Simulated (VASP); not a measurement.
OSZICAR of a VASP run on MnAs (NiAs type):

**OSZICAR**
```
       N       E                     dE             d eps       ncg     rms          rms(c)
DAV:   1     0.292571189349E+03    0.29257E+03   -0.17416E+04 14448   0.122E+03
DAV:   2    -0.130037813558E+02   -0.30557E+03   -0.29547E+03 13004   0.367E+02
DAV:   3    -0.304138386805E+02   -0.17410E+02   -0.16969E+02 14730   0.934E+01
DAV:   4    -0.308022742254E+02   -0.38844E+00   -0.38596E+00 14086   0.132E+01
DAV:   5    -0.308072903271E+02   -0.50161E-02   -0.50138E-02 14414   0.177E+00    0.166E+01
DAV:   6    -0.307038603167E+02    0.10343E+00   -0.35135E+01 13442   0.604E+01    0.209E+01
DAV:   7    -0.279776931551E+02    0.27262E+01   -0.99766E+00 13304   0.379E+01    0.613E+00
DAV:   8    -0.280936500073E+02   -0.11596E+00   -0.77158E-01 13542   0.454E+00    0.309E+00
DAV:   9    -0.280681877878E+02    0.25462E-01   -0.11082E-01 13616   0.313E+00    0.118E+00
DAV:  10    -0.280756439979E+02   -0.74562E-02   -0.13070E-02 14034   0.953E-01    0.724E-01
DAV:  11    -0.280784041647E+02   -0.27602E-02   -0.61232E-03 14504   0.768E-01    0.133E-01
DAV:  12    -0.280785396059E+02   -0.13544E-03   -0.54755E-04 13382   0.156E-01    0.425E-02
DAV:  13    -0.280785377528E+02    0.18530E-05   -0.65536E-05 14188   0.431E-02    0.228E-02
DAV:  14    -0.280785412803E+02   -0.35275E-05   -0.11508E-05 13456   0.283E-02    0.177E-02
DAV:  15    -0.280785424541E+02   -0.11738E-05   -0.24126E-06 10562   0.154E-02    0.508E-03
DAV:  16    -0.280785419960E+02    0.45808E-06   -0.78411E-07  6858   0.773E-03
   1 F= -.28078542E+02 E0= -.28078744E+02  d E =0.607203E-03  mag=     7.0000
```

Task: Which electronic solver shows in the log?

Result: It is blocked Davidson (ALGO = Normal, or the opening steps of other solvers). The INCAR had ALGO = Normal.

Task: How was spin treated?

Result: Collinear spin (ISPIN = 2): the summary line carries one mag value, 7.00 μB in the cell.

Task: Can the final energy be trusted as converged?

Result: The calculation finished and met its thresholds. It stopped with EDIFF = 1E-6, NELM = 100 (PBE GGA, plane waves, VASP's PBE PAW potentials (set 64)). The moments were started parallel, and other spin orders were not tried in this run.

The compound is MnAs in the NiAs type structure. The cell was not relaxed at this level, atoms are displaced from their ideal sites. The run is one of a series of settings (NUPDOWN = 7 against the base run), some of them coarse on purpose. The total moment is imposed (NUPDOWN), so this need not be the lowest spin state.
